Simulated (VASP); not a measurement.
Level of theory: PBE GGA, VASP's PBE PAW potentials (set 64) (plane waves; VASP).

The input files of a VASP run:

POSCAR:
```
Tl
1
    1.7916703809    -3.1342968867     0.0000000000
    1.7916703809     3.1342968867     0.0000000000
    0.0000000000     0.0000000000     5.6389733428
Tl
2
Direct
  0.3333330000   0.6666670000   0.2500000000
  0.6666670000   0.3333330000   0.7500000000
```

INCAR:
```
ALGO = Normal
EDIFF = 1E-7
ENCUT = 480
GGA = PE
ISIF = 2
ISMEAR = 1
LASPH = .TRUE.
LCHARG = .FALSE.
LMAXMIX = 4
LREAL = .FALSE.
LWAVE = .FALSE.
NELM = 100
PREC = Accurate
SIGMA = 0.1
SYSTEM = Tl
```

**KPOINTS**
```
Automatic
0
gamma
  12 12 6
```

POTCAR, in this order: Tl_d (PBE.64 set). Program: vasp_std.

Unless said otherwise, spin-orbit coupling is left out, though it shifts the bands of the heavy elements here.

Estimate the energy per atom (σ→0), band gap (on the k-mesh).

| Item | Value |
|---|---|
| energy per atom (σ→0) | -2.232 eV/atom |
| band gap (on the k-mesh) | none (metal, semimetal or under 0.01 eV) |

File OSZICAR:
```
...
DAV:   6    -0.446959563371E+01    0.34636E-01   -0.70053E-02  6066   0.217E+00    0.160E+00
DAV:   7    -0.446386921635E+01    0.57264E-02   -0.28022E-02  6127   0.137E+00    0.642E-01
DAV:   8    -0.446357712365E+01    0.29209E-03   -0.16207E-03  6057   0.333E-01    0.332E-02
DAV:   9    -0.446358401407E+01   -0.68904E-05   -0.13425E-05  6975   0.334E-02    0.123E-02
DAV:  10    -0.446359007880E+01   -0.60647E-05   -0.58972E-06  6066   0.219E-02    0.913E-04
DAV:  11    -0.446359018320E+01   -0.10440E-06   -0.14684E-07  4692   0.270E-03    0.503E-04
DAV:  12    -0.446359023013E+01   -0.46933E-07   -0.23077E-08  3150   0.130E-03
   1 F= -.44635902E+01 E0= -.44637164E+01  d E =0.378646E-03
```

The compound is Tl in the hcp structure. This cell was strained or had an atom moved on purpose.
